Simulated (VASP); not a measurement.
PdS2, 3 atoms in the cell. The cell holds a slab with vacuum, 3 atoms: a = 3.319 Å, b = 3.319 Å, c = 32.000 Å, α = 90.00°, β = 90.00°, γ = 120.00°. The cell was built by a generator and needn't be a form met in nature.

```yaml
Program: VASP 6.6.1
Task: single point
Functional: PBE
Dispersion: D3(BJ)
Potentials_or_basis: VASP PAW PBE potentials, release 64 (Pd, S)
Cutoff: 520 eV
k_mesh: 9 × 9 × 1
Occupations: gaussian, width 0.02 eV
Spin: no spin polarisation
Dipole_correction: yes
Further_INCAR_settings: ALGO = Normal; EDIFF = 1e-06; NBANDS = 18
```

Potentials or basis: VASP PAW PBE potentials, release 64 (Pd, S).

The run is started by

```sh
$ cat potpaw_PBE.64/Pd/POTCAR potpaw_PBE.64/S/POTCAR > POTCAR
$ mpirun -np 1 vasp_std > vasp.out
```

Hardware: 1 thread of Intel(R) Xeon(R) Platinum 8488C (Sapphire Rapids), with other jobs on the host.

Question: Estimate the wall time of this run.

Answer: It took 2.1 min on 1 thread of Intel(R) Xeon(R) Platinum 8488C (Sapphire Rapids), on a shared host, peak memory 0.48 GiB. Counts: scf iterations 23, k points 12.
